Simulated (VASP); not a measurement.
# Mn in VASP: a series of runs, part 2 of 2

VASP 6.6.1.

### Step 4. Single point, PBE, collinear spin, antiferromagnetic start

This run uses another cell than the first one, of 83.15 Å³/atom, 1.020 times its volume.

Input file INCAR:

```
SYSTEM = Mn
PREC = Accurate
ENCUT = 520
EDIFF = 1E-6
ISMEAR = -1
SIGMA = 0.05
LREAL = .FALSE.
LASPH = .TRUE.
NELM = 150
ALGO = Normal
ISIF = 2
LWAVE = .FALSE.
LCHARG = .FALSE.
ISPIN = 2
MAGMOM = 3.1 -3.1
LORBIT = 11
LMAXMIX = 4
GGA = PE
NBANDS = 24
```

Input file KPOINTS:

```
regular mesh
0
G
  9 18 1
  0 0 0
```

Input file POSCAR:

```
Mn
1.0
    4.8742600000      0.0000000000      0.0000000000
    2.4371300000      2.4371300000      0.0000000000
    0.0000000000      0.0000000000     14.0000000000
Mn
2
Direct
    0.0000000000      0.0000000000      0.5000000000
    0.5000000000      0.0000000000      0.5000000000
```

Potentials or basis: VASP PAW PBE potentials, release 64 (Mn_pv).

On the command line:

```sh
$ cat potpaw_PBE.64/Mn_pv/POTCAR > POTCAR
$ mpirun -np 1 vasp_std > vasp.out
```

OUTCAR:

```text
SYSTEM = Mn
   PREC = Accurate
   ENCUT = 520
   EDIFF = 1E-6
   ISMEAR = -1
   LREAL = .FALSE.
   LASPH = .TRUE.
   NELM = 150
   ISIF = 2
   ISPIN = 2
   LORBIT = 11
   GGA = PE

 ion  position               nearest neighbor table
   1  0.000  0.000  0.500-   2 2.44   2 2.44   2 2.44   2 2.44
   2  0.500  0.000  0.500-   1 2.44   1 2.44   1 2.44   1 2.44

  LATTYP: Found a simple tetragonal cell.
 ALAT       =     3.4466222993
 C/A-ratio  =     4.0619478389

  Lattice vectors:

 A1 = (   2.4371300000,  -2.4371300000,   0.0000000000)
 A2 = (   2.4371300000,   2.4371300000,   0.0000000000)
 A3 = (   0.0000000000,   0.0000000000,  14.0000000000)

Analysis of symmetry for initial positions (statically):
=====================================================================
 Subroutine PRICEL returns following result:

  LATTYP: Found a simple tetragonal cell.
 ALAT       =     2.4371300000
 C/A-ratio  =     5.7444617234
[... 12 lines left out ...]
 Subroutine GETGRP returns: Found 16 space group operations
 (whereof 16 operations were pure point group operations)
 out of a pool of 16 trial point group operations.

The static configuration has the point symmetry D_4h.

Analysis of symmetry for dynamics (positions and initial velocities):
=====================================================================
 Subroutine PRICEL returns following result:

  LATTYP: Found a simple tetragonal cell.
 ALAT       =     2.4371300000
 C/A-ratio  =     5.7444617234
[... 12 lines left out ...]
 Subroutine GETGRP returns: Found 16 space group operations
 (whereof 16 operations were pure point group operations)
 out of a pool of 16 trial point group operations.

The dynamic configuration has the point symmetry D_4h.

Analysis of structural, dynamic, and magnetic symmetry:
=====================================================================
 Subroutine PRICEL returns following result:

  LATTYP: Found a simple tetragonal cell.
 ALAT       =     2.4371300000
 C/A-ratio  =     5.7444617234
[... 12 lines left out ...]
 Subroutine GETGRP returns: Found 16 space group operations
 (whereof 16 operations were pure point group operations)
 out of a pool of 16 trial point group operations.

The overall configuration has the point symmetry D_4h.

 Subroutine INISYM returns: Found 16 space group operations
 (whereof 16 operations are pure point group operations),
 and found     2 'primitive' translations

----------------------------------------------------------------------------------------

                                     Primitive cell

  volume of cell :      83.1544

  direct lattice vectors                    reciprocal lattice vectors
     0.000000000 -2.437130000  0.000000000     0.000000000 -0.410318695  0.000000000
     2.437130000  0.000000000  0.000000000     0.410318695  0.000000000  0.000000000
     0.000000000  0.000000000 14.000000000     0.000000000  0.000000000  0.071428571

  length of vectors
     2.437130000  2.437130000 14.000000000     0.410318695  0.410318695  0.071428571

  position of ions in fractional coordinates (direct lattice)
     0.000000000  0.000000000  0.500000000

  ion indices of the primitive-cell ions
   primitive index   ion index
                 1           1

----------------------------------------------------------------------------------------

 KPOINTS: regular mesh

Automatic generation of k-mesh.
 Grid dimensions read from file:
 generate k-points for:    9   18    1

 Generating k-lattice:

[... 58 lines left out ...]
   LASPH  =      T    aspherical Exc in radial PAW
   ENCUT  =  520.0 eV  38.22 Ry    6.18 a.u.   9.06  6.41 26.03*2*pi/ulx,y,z
   NELM   =    150;   NELMIN=  2; NELMDL= -5     # of ELM steps
   EDIFF  = 0.1E-05   stopping-criterion for ELM
   LREAL  =      F    real-space projection
   EDIFFG = 0.1E-04   stopping-criterion for IOM
   NSW    =      0    number of steps for IOM
   IBRION =     -1    ionic relax: 0-MD 1-quasi-New 2-CG
   NFREE  =      0    steps in history (QN), initial steepest desc. (CG)
   ISIF   =      2    stress and relaxation
   ISYM   =      2    0-nonsym 1-usesym 2-fastsym
   POTIM  = 0.5000    time-step for ionic-motion
   TEBEG  =    0.0;   TEEND  =   0.0 temperature during run
   PSTRESS=    0.0 pullay stress
   NELECT =      26.0000    total number of electrons
   NUPDOWN=      -1.0000    fix difference up-down
   EMIN   =  10.00;   EMAX   =-10.00  energy-range for DOS
   EFERMI =   0.00;   METHOD = LEGACY
   ISMEAR =    -1;   SIGMA  =   0.05  broadening in eV -4-tet -1-fermi 0-gaus
   EFERMI_NEDOS =   21; number of points for ismear=-14 and -15
   IALGO  =     38    algorithm
   IMIX   =      4    mixing-type and parameters
     AMIX     =   0.40;   BMIX     =  1.00
     AMIX_MAG =   1.60;   BMIX_MAG =  1.00
  volume/ion in A,a.u.               =      83.15       561.15
  Fermi-wavevector in a.u.,A,eV,Ry     =   0.881917  1.666581 10.582295  0.777777
  Thomas-Fermi vector in A             =   2.002477
   LORBIT       =     11    0 simple, 1 ext, 2 COOP (PROOUT), +10 PAW based schemes
   GGA     = PE    functional components
   LHFCALC =     F    Hartree Fock is set to
   AEXX    =    0.0000 exact exchange contribution
   IVDW    =     0    specifies the selected vdW correction
   LEPSILON=     F    determine dielectric tensor
   LRPA    =     F    only Hartree local field effects (RPA)
 spin polarized calculation
  energy-cutoff  :      520.00
  volume of cell :      166.31
 maximum number of plane-waves:      4509
   NGX = 19   NGY = 13   NGZ = 53

 number of electron      25.9999988 magnetization      -0.0000000

 number of electron      25.9999988 magnetization       0.0000000

 Free energy of the ion-electron system (eV)
  ---------------------------------------------------
  ext. energy  EPLUGINS =         0.00000000
  ---------------------------------------------------
  free energy    TOTEN  =       -14.54895423 eV

  energy without entropy =      -14.51228178  energy(sigma->0) =      -14.53061801

 E-fermi :  -2.2619     XC(G=0):  -3.4059

 val. band max:       -2.2707789959   @ k =   0.1111   0.0000   0.0000
 cond. band min:      -2.2457541167   @ k =   0.0000   0.0556   0.0000
 fundamental gap:      0.0250248792
 Fermi energy:        -2.2619410409

 spin component 1

 k-point     1 :       0.0000    0.0000    0.0000
  band No.  band energies     occupation
      1     -52.4163      1.00000
      2     -52.1670      1.00000
      3     -52.1670      1.00000
      4     -48.8008      1.00000
      5     -48.8008      1.00000
      6     -48.6031      1.00000
[... 637 lines left out ...]
     23       5.7786      0.00000
     24       5.9283      0.00000

 [... further k-points ...]

 spin component 2

 k-point     1 :       0.0000    0.0000    0.0000
  band No.  band energies     occupation
      1     -52.4163      1.00000
      2     -52.1670      1.00000
      3     -52.1670      1.00000
      4     -48.8008      1.00000
      5     -48.8008      1.00000
      6     -48.6031      1.00000
[... 637 lines left out ...]
     23       5.7786      0.00000
     24       5.9283      0.00000

 [... further k-points ...]

------------------------ aborting loop because EDIFF is reached ----------------------------------------

  FORCE on cell =-STRESS in cart. coord.  units (eV):
  Direction    XX          YY          ZZ          XY          YZ          ZX
  --------------------------------------------------------------------------------------
  -------------------------------------------------------------------------------------
  Total       -1.2865300     -1.2865300     -0.0100657      0.0000000      0.0000000      0.0000000
  in kB      -12.3941024    -12.3941024     -0.0969701      0.0000000      0.0000000      0.0000000
  external PRESSURE =      -8.2950583 kB  Pullay stress =       0.0000000 kB

 VOLUME and BASIS-vectors are now :
 -----------------------------------------------------------------------------
  energy-cutoff  :      520.00
  volume of cell :      166.31
      direct lattice vectors                 reciprocal lattice vectors
     4.874260000  0.000000000  0.000000000     0.205159347 -0.205159347  0.000000000
     2.437130000  2.437130000  0.000000000     0.000000000  0.410318695  0.000000000
     0.000000000  0.000000000 14.000000000     0.000000000  0.000000000  0.071428571

 POSITION                                       TOTAL-FORCE (eV/Angst)
 -----------------------------------------------------------------------------------
      0.00000      0.00000      7.00000        -0.000000     -0.000000      0.000000
      2.43713      0.00000      7.00000         0.000000      0.000000      0.000000
 -----------------------------------------------------------------------------------
    total drift:                                0.000000     -0.000000      0.000000

  FREE ENERGIE OF THE ION-ELECTRON SYSTEM (eV)
  ---------------------------------------------------
  free  energy   TOTEN  =       -14.5489542277 eV

  energy  without entropy=      -14.5122817845  energy(sigma->0) =      -14.53061801

 total charge

# of ion       s       p       d       tot
------------------------------------------
    1        0.401   6.172   4.987  11.560
    2        0.401   6.172   4.987  11.560
--------------------------------------------------
tot          0.801  12.345   9.974  23.120

 magnetization (x)

# of ion       s       p       d       tot
------------------------------------------
    1        0.081   0.021   3.264   3.366
    2       -0.081  -0.021  -3.264  -3.366
--------------------------------------------------
tot          0.000   0.000   0.000   0.000
```

OSZICAR:

```text
N       E                     dE             d eps       ncg     rms          rms(c)
DAV:   1     0.163004529363E+03    0.16300E+03   -0.15324E+04  3584   0.914E+02
DAV:   2    -0.107151150889E+02   -0.17372E+03   -0.16876E+03  3104   0.260E+02
DAV:   3    -0.155543453787E+02   -0.48392E+01   -0.48182E+01  3376   0.562E+01
[... 16 lines left out ...]
DAV:  20    -0.145489241673E+02   -0.50549E-04   -0.99736E-07  2320   0.351E-03    0.149E-03
DAV:  21    -0.145489457259E+02   -0.21559E-04   -0.46925E-07  2336   0.192E-03    0.797E-04
DAV:  22    -0.145489509009E+02   -0.51750E-05   -0.91410E-08  2192   0.106E-03    0.438E-04
DAV:  23    -0.145489540273E+02   -0.31264E-05   -0.91853E-08  2176   0.655E-04    0.170E-04
DAV:  24    -0.145489542277E+02   -0.20039E-06   -0.44721E-09  2064   0.268E-04
   1 F= -.14548954E+02 E0= -.14530618E+02  d E =-.366724E-01  mag=     0.0000
```

stdout:

```text
POSCAR found type information on POSCAR Mn
 POSCAR found :  1 types and       2 ions
 scaLAPACK will be used
 LDA part: xc-table for (Slater+PW92), standard interpolation
 POSCAR, INCAR and KPOINTS ok, starting setup
 FFT: planning ... GRIDC
 FFT: planning ... GRID_SOFT
 FFT: planning ... GRID
 WAVECAR not read
 entering main loop
```

It took 4.5 min on 1 thread of Intel Xeon Platinum 8559C (Emerald Rapids), shared host; peak memory 0.46 GiB.

Results:

- Free energy: -14.5490 eV
- Band gap on the k mesh: zero (filled and empty bands overlap)
- Net moment: 0.00 μB per cell
- Site moments: Mn +3.37, -3.37 μB
- Valence electrons inside the program's atomic spheres: Mn 11.56
